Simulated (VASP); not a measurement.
These are PBE GGA, VASP's PBE PAW potentials (set 64) (plane waves; VASP) values and carry that method's errors.

Input for VASP

**INCAR**
```
SIGMA = 0.01
GGA = PE   ! PBE
LWAVE = .TRUE.
PREC = Normal
LASPH = .TRUE.   ! aspherical one-centre terms
ALGO = Exact
NELM = 1   ! most electronic steps
LCHARG = .FALSE.
ISMEAR = 0   ! Gaussian
EDIFF = 1E-8
ENCUT = 350   ! plane-wave cut-off (eV)
LREAL = .FALSE.   ! projection in real space or not
LOPTICS = .TRUE.
SYSTEM = Si
NBANDS = 96
```

KPOINTS:
```
Automatic mesh
0
gamma
  5 5 5
```

**POSCAR**
```
Si
5.44370
  0.0000000000   0.5000000000   0.5000000000
  0.5000000000   0.0000000000   0.5000000000
  0.5000000000   0.5000000000   0.0000000000
Si
2
Cartesian
  0.2500000000   0.2500000000   0.2500000000
  0.0000000000   0.0000000000   0.0000000000
```

POTCAR, in this order: Si_GW (PBE.64 set). Program: vasp_std. Read from the step before: WAVECAR.

Output of the run:

**OUTCAR**
```
 ion  position               nearest neighbor table
   1  0.250  0.250  0.250-   2 2.36   2 2.36   2 2.36   2 2.36
   2  0.000  0.000  0.000-   1 2.36   1 2.36   1 2.36   1 2.36
  LATTYP: Found a face centered cubic cell.
 ALAT       =     5.4437000000
 Subroutine PRICEL returns:
 Original cell was already a primitive cell.
 Subroutine GETGRP returns: Found 48 space group operations
The static configuration has the point symmetry T_d .
 The point group associated with its full space group is O_h .
The dynamic configuration has the point symmetry T_d .
 Subroutine INISYM returns: Found 48 space group operations
 Subroutine IBZKPT returns following result:
 Found     10 irreducible k-points:

 Following reciprocal coordinates:
            Coordinates               Weight
  0.000000  0.000000  0.000000      1.000000
  0.200000  0.000000  0.000000      8.000000
  0.400000  0.000000  0.000000      8.000000
  0.200000  0.200000  0.000000      6.000000
  0.400000  0.200000  0.000000     24.000000
 -0.400000  0.200000  0.000000     24.000000
 -0.200000  0.200000  0.000000     12.000000
  0.400000  0.400000  0.000000      6.000000
 -0.400000  0.400000  0.000000     12.000000
 -0.400000  0.400000  0.200000     24.000000
   k-points           NKPTS =     10   k-points in BZ     NKDIM =     10   number of bands    NBANDS=     96
   number of dos      NEDOS =    301   number of ions     NIONS =      2
   total plane-waves  NPLWV =   5832
   dimension x,y,z NGX =    18 NGY =   18 NGZ =   18
   dimension x,y,z NGXF=    36 NGYF=   36 NGZF=   36
   ions per type =               2
   PREC   = normal    normal or accurate (medium, high low for compatibility)
   ISTART =      1    job   : 0-new  1-cont  2-samecut
   ICHARG =      0    charge: 1-file 2-atom 10-const
   ISPIN  =      1    spin polarized calculation?
   LNONCOLLINEAR =      F non collinear calculations
   LSORBIT =      F    spin-orbit coupling
   INIWAV =      1    electr: 0-lowe 1-rand  2-diag
...
```

OSZICAR:
```
       N       E                     dE             d eps       ncg     rms          rms(c)
DIA:   1    -0.107777995842E+02   -0.10778E+02    0.00000E+00     0   0.000E+00
   1 F= -.10777800E+02 E0= -.10777800E+02  d E =-.172039E-32
 imaginary and real dielectric function
```

File OUTCAR:
```


 plasma frequency squared (from intraband transitions) (eV^2)
  --------------------------------------------------------------------------------------
       0.000       0.000      -0.000
      -0.000       0.000       0.000
      -0.000       0.000       0.000

 plasma frequency squared (from interband transitions, int dw w eps(2)(w)) (eV^2)
  --------------------------------------------------------------------------------------
     297.959       0.000      -0.000      -0.000       0.000      -0.000
      -0.000       0.000     297.959       0.000      -0.000      -0.000
       0.000       0.000      -0.000       0.000     297.959       0.000
```
(Selected blocks of OUTCAR.)

OUTCAR:
```
 val. band max:        5.4115926859   @ k =   0.0000   0.0000   0.0000

 cond. band min:       5.9979146431   @ k =   0.4000   0.4000   0.0000



 k-point     1 :       0.0000    0.0000    0.0000
  band No.  band energies     occupation
      1      -6.5051      2.00000
      2       5.4116      2.00000
      3       5.4116      2.00000
      4       5.4116      2.00000
      5       7.9638      0.00000
      6       7.9638      0.00000
      7       7.9638      0.00000
      8       8.6900      0.00000
      9      13.1275      0.00000
     10      13.1275      0.00000
     11      13.3382      0.00000
     12      16.6323      0.00000
     13      16.6323      0.00000
     14      16.6323      0.00000
     15      20.7705      0.00000
     16      28.4066      0.00000
     17      28.4066      0.00000
     18      28.4066      0.00000
     19      29.5002      0.00000
     20      29.5002      0.00000
     21      31.0611      0.00000
     22      31.0611      0.00000
     23      31.0611      0.00000
     24      34.5495      0.00000
     25      34.5495      0.00000
     26      34.5495      0.00000
     27      40.0061      0.00000
     28      40.0061      0.00000
     29      40.0061      0.00000
     30      43.5969      0.00000
     31      43.7242      0.00000
     32      43.7242      0.00000
     33      45.7835      0.00000
     34      45.7835      0.00000
     35      47.5151      0.00000
     36      47.5151      0.00000
     37      47.5151      0.00000
     38      49.2345      0.00000
     39      49.2345      0.00000
     40      49.2345      0.00000
     41      49.8003      0.00000
     42      50.2578      0.00000
     43      50.2578      0.00000
     44      50.2578      0.00000
     45      50.2932      0.00000
     46      50.2932      0.00000
     47      50.2932      0.00000
     48      51.6598      0.00000
     49      51.6598      0.00000
     50      51.6598      0.00000
     51      55.6405      0.00000
     52      56.7260      0.00000
...
```

This step starts from the orbitals of the step before and diagonalises once, to get many empty bands; it runs no self-consistency cycle of its own.

The structure comes from a computed database's Si entry (Fd-3m); how it stands against other phases isn't given here. The cell was not relaxed at this level.
